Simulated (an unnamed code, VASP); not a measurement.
**SnTeSe in two plane-wave programs**

Wanted: the spread between two codes on one cell, functional and k mesh. The cell is taken from a series of runs on this material, whose earlier steps may have relaxed, scaled, displaced or heated it; both programs get it as it stands.

Method: plane waves, with VASP 6.6.1 beside it; PBE, in the unnamed code.

**1. Starting point**

The cell holds 3 atoms: 1 Sn, 1 Se and 1 Te. Cell: a = 3.993 Å, b = 4.053 Å, c = 30.000 Å, α = 90.0°, β = 90.0°, γ = 119.5°. Vacuum lies along c.

**2. The unnamed code: zone-centre phonons, PBE**

The unnamed code runs on its PAW soft_1 files.

Second derivatives magnify differences that forces hide, and they need a tight electronic threshold.

Input file input.yaml:

```yaml
crystal:
  lattice:
    - [3.9926122787, 0.0, 0.0]
    - [-1.9963061393, 3.526857734, 0.0]
    - [0.0, 0.0, 30.0]
  atoms:
    - { symbol: Sn, position: [-0.0013387171, -0.0026774342, 0.3351623644] }
    - { symbol: Se, position: [0.3326703762, 0.6653407525, 0.3868838517] }
    - { symbol: Te, position: [0.6686683409, 0.3373366817, 0.2746204504] }
  periodic: [true, true, false]
kpoints:
  mp_grid: { grid: [12, 12, 1] }
hamiltonian:
  xc: pbe
  pseudopotentials: { kind: paw, paw: { folder: soft_1 } }
scf:
  occupations: { method: methfessel_paxton, width: 0.2 }
output:
  eigenvalues: true
phonons:
  method: dfpt
```

Run with:

```console
$ dft run input.yaml --threads 8 --pin off --max-ram 16384MiB --backend cpu --events-out ev --progress --plain --runs-dir out
```

Numbers of over 12 decimals in the logs are rounded to 6 here.

The log of the run:

```text
zone centre: on kpoints.mp_grid the ground state, and the responses unless they are solved on pairs of k-points, stand on 43 of the mesh's 144 k-points, reduced under 2 symmetry operations, with k and −k counted as one. Each operation leaves every solved displacement unchanged or reverses it
Engine: dft, x86_64-unknown-linux-gnu
Pseudopotentials: kind: paw
Pseudopotential: Sn, paw, valence charge 14, recommended cutoff 420 eV (normal), soft_1/Sn.paw
Pseudopotential: Se, paw, valence charge 16, recommended cutoff 420 eV (normal), soft_1/Se.paw
Pseudopotential: Te, paw, valence charge 16, recommended cutoff 420 eV (normal), soft_1/Te.paw
Functional definition: PBE
  parameter kappa = 0.804
  parameter beta = 0.066725
  exchange = pbe_x(kappa = kappa, mu = beta*pi^2/3)
  correlation = pbe_c(beta = beta)
Crystal: 3 atoms, lattice volume = 422.441 Å³
Basis set: ecut = 420 eV, 8273 PW (Γ), exchange–correlation on 60×60×432 points (8 copies of the dense FFT grid, shifted against one another)
Bands: 28, of which v1, the nominal top of the filled ones, is band 23 counted from 1 (22 counted from 0)
Symmetry: 2 space group operations
k-points: 43 of 144 (time reversal used)
Non-local potential: Sn, projectors of the file, l = 0: 2, l = 1: 2, l = 2: 2, l = 3: 1
Non-local potential: Se, projectors of the file, l = 0: 2, l = 1: 2, l = 2: 3, l = 3: 1
Non-local potential: Te, projectors of the file, l = 0: 2, l = 1: 2, l = 2: 2, l = 3: 1
PAW form: soft (Blöchl's): semilocal exchange-correlation on the pseudo side does not see the compensation charge
PAW one-centre angular grid: Sn, 590 points (default); XC on 64 Gauss nodes
PAW one-centre angular grid: Se, 590 points (default); XC on 64 Gauss nodes
PAW one-centre angular grid: Te, 590 points (default); XC on 64 Gauss nodes
Initial density: superposition of atomic densities (neutral atoms: chi_scale 0, normalization atom)
Initial wavefunctions: pseudopotential atomic-orbital guess
Functional: x = pbe(κ = 0.804, μ = 0.219515), c = pbe(β = 0.066725)
iter 1 solved again at ethr=1.96e-3 eV; its pass at ethr=3.10e-3 eV (dr2=9.03e-1 eV) is discarded
SCF iter   1: F=—  HF=-18474.146794 eV  |F-HF|=—  |Δ(HF+E_count)|=         —  Δρ=1.11e-2  dr2=9.14e-1  ethr=1.96e-3  ⟨swp⟩=1.1  Hψ=9518  notcnv=0
preconditioner: auto → LDOS  [metal: Δε(μ)=0.094 eV  Ē_g=8.942 eV  σ=0.200 eV  W_gap=0.38  n_scr=48 (ndim 8)  ℏωp=7.2 eV  f_vac=0.755  D(μ)=0.87/eV (n_scr^D=4)  β→1.0]
SCF iter   2: F=—  HF=-18474.098191 eV  |F-HF|=—  |Δ(HF+E_count)|=   4.86e-2  S|Δr|=    0.00e0  Δρ=7.32e-3  dr2=1.09e0  ethr=1.96e-3  ⟨swp⟩=4.1  Hψ=2995  notcnv=0  defer=9
SCF iter   3: F=—  HF=-18473.954145 eV  |F-HF|=—  |Δ(HF+E_count)|=   1.44e-1  S|Δr|=    0.00e0  Δρ=1.44e-3  dr2=4.43e-2  ethr=1.96e-3  ⟨swp⟩=3.1  Hψ=2134  notcnv=0  defer=12
SCF iter   4: F=—  HF=-18473.951038 eV  |F-HF|=—  |Δ(HF+E_count)|=   3.11e-3  S|Δr|=    0.00e0  Δρ=5.30e-4  dr2=2.83e-3  ethr=9.64e-5  ⟨swp⟩=3.0  Hψ=2080  notcnv=0  defer=12
SCF iter   5: F=—  HF=-18473.950489 eV  |F-HF|=—  |Δ(HF+E_count)|=   5.49e-4  S|Δr|=    0.00e0  Δρ=1.16e-4  dr2=1.05e-4  ethr=6.16e-6  ⟨swp⟩=2.9  Hψ=1939  notcnv=0  defer=12
SCF iter   6: F=—  HF=-18473.950545 eV  |F-HF|=—  |Δ(HF+E_count)|=   5.52e-5  S|Δr|=    0.00e0  Δρ=3.72e-5  dr2=1.30e-5  ethr=2.28e-7  ⟨swp⟩=3.7  Hψ=2491  notcnv=0  defer=12
SCF iter   7: F=—  HF=-18473.950549 eV  |F-HF|=—  |Δ(HF+E_count)|=   4.16e-6  S|Δr|=    0.00e0  Δρ=1.13e-5  dr2=5.75e-7  ethr=2.83e-8  ⟨swp⟩=3.3  Hψ=2171  notcnv=0  defer=12
SCF iter   8: F=—  HF=-18473.950596 eV  |F-HF|=—  |Δ(HF+E_count)|=   4.73e-5  S|Δr|=    0.00e0  Δρ=3.14e-6  dr2=5.87e-8  ethr=1.25e-9  ⟨swp⟩=3.3  Hψ=2380  notcnv=0  defer=12
SCF iter   9: F=—  HF=-18473.950596 eV  |F-HF|=—  |Δ(HF+E_count)|=   1.59e-8  S|Δr|=    0.00e0  Δρ=9.67e-7  dr2=2.83e-9  ethr=1.28e-10  ⟨swp⟩=3.2  Hψ=2410  notcnv=0  defer=12
SCF iter  10: F=—  HF=-18473.950596 eV  |F-HF|=—  |Δ(HF+E_count)|=   3.94e-8  S|Δr|=    0.00e0  Δρ=2.44e-7  dr2=1.56e-10  ethr=6.15e-12  ⟨swp⟩=3.3  Hψ=2530  notcnv=0  defer=12
SCF iter  11: F=—  HF=-18473.950596 eV  |F-HF|=—  |Δ(HF+E_count)|=   6.09e-9  S|Δr|=    0.00e0  Δρ=4.78e-8  dr2=1.07e-11  ethr=1.00e-12  ⟨swp⟩=2.9  Hψ=2081  notcnv=0  defer=12
SCF iter  12: F=-18473.950596 eV  HF=-18473.950596 eV  |F-HF|=3.27e-11  |Δ(HF+E_count)|=  4.73e-10  S|Δr|=    0.00e0  Δρ=1.25e-8  dr2=6.38e-13  ethr=1.00e-12  ⟨swp⟩=15.8  Hψ=7993  notcnv=0
SCF 1 converged in 12 iterations: F = -18473.950596 eV  dr2 = 6.38e-13
  greatest PAW one-centre occupation: 1.000 electrons in one spin orbital (limit 2), on the Se atom at site 1 (counted from 0), in its partial waves of l = 2
DFPT response loops at Γ: preconditioner auto → none (partly filled bands, converged f_vac=0.759); β = 0.50; Broyden in place of MSR1
SCF converged after 12 iterations
Stability not checked: this state was not tested for a lower state beside it, because cold or Methfessel-Paxton smearing, or corrected tetrahedra, fill the levels in a way that the test cannot read (fill_not_monotonic; see scf.lower_state_search)
Free energy (F): -18473.950596 eV
Harris-Foulkes:  -18473.950596 eV  (|F-HF|=3.27e-11)
Internal energy: -18473.950071 eV  (E = F + TS)
E sigma→0 (E₀):  -18473.950465 eV
Entropy (-TS):   -0.000525 eV (-0.175 meV/atom)
Fermi energy:    -5.311691 eV
Step filling:    the computed levels leave a gap of 0.0014 eV = 0.0 smearing widths at the electron count; against every level under it full and every level over it empty, smearing changes F+E_penalty+E_count by -0.876 meV and its σ→0 estimate by -0.745 meV
--- Per-component energies (eV) ---
  E_band       = -1375.439188
  E_kinetic    = 448.821876
  E_local      = -84150.964569  (includes V_loc(G=0)·N_el)
  E_nonlocal   = -143.406620
  E_hartree    = 41825.235591
  E_xc         = -331.428997
  E_vxc        = -269.932962  (∫ρ·V_xc dr)
  E_paw        = -11172.499690  (= ΣΔE_a)
  E_vpaw       = -910.428122  (= ΣTr[D̂ρ^β])
  E_aug_tail   = 0.000029  (compensation charges beyond the density's cutoff)
  E_ewald      = 35050.292309
  E_smearing   = -0.000525  (= −TS)
  E_closure    = 0.000000  (closes the sum)
  Σ components = -18473.950596   (vs F -18473.950596, Δ=0.00e0)
--- Band table (eV; the first three rows and the last of 43) ---
  k-point 0: bands = [... 19 lower, -6.5038, -6.4496, -5.3757, -5.2180, -4.7025, -2.6970, -1.8198 (-1.8198°), -1.7161, ... 1 higher]
  k-point 1: bands = [... 19 lower, -6.7580, -6.5729, -5.8548, -5.2515, -4.3222, -2.3114, -1.8819 (-1.8819°), -1.5716, ... 1 higher]
  k-point 2: bands = [... 19 lower, -6.8683, -6.8659, -6.5139, -5.3542, -4.0253, -2.2927, -1.2284 (-1.2284°), -1.1898, ... 1 higher]
  k-point 42: bands = [... 19 lower, -8.8147, -7.9691, -6.8519, -6.1737, -4.3648, -1.5724, -0.7663, -0.3819, ... 1 higher]
  ° read free of the cell's end (the report's vacuum.weakly_bound_levels)
--- Phonons (Γ-DFPT): 9 representative perturbations + reference, on 43 of 144 k-points (Σ response iterations 33) ---
  k mesh reduced under 2 symmetry operations, with k and −k counted as one. Each operation leaves every solved displacement unchanged or reverses it
  ASR residual: 1.408e-4 → 0.000e0 eV/Å²; symmetrization residual: 3.309e-5 eV/Å²
  ASR residual per site (eV/Å²): 1.41e-4 5.05e-5 4.68e-5
  Γ frequencies (cm⁻¹): 0.00 0.00 0.00 74.46 79.96 109.06 115.07 131.18 205.02
  non-analytic LO–TO correction: not included (Born effective charges unavailable; polar crystals: no LO–TO splitting at Γ)
```

The job ended after 54 s (8 threads of AMD EPYC 7B13 (Zen 3), shared host; peak memory 2.3 GiB).

[end of part 1 of 2]

[Lines on the potential files, build, host, timing and source positions are cut from VASP's logs without a mark.]

[Logs are printed without paths, hosts, clocks, repeated set-up lines and the standing remarks that a program may print on its own settings, such as how far it seeks lower states.]

[Hosts, paths, dates, database ids (printed as entryN), source tags and the programs' standing remarks are cut or masked in the printed files.]

[VASP runs that did not converge can be left out without a line of their own.]
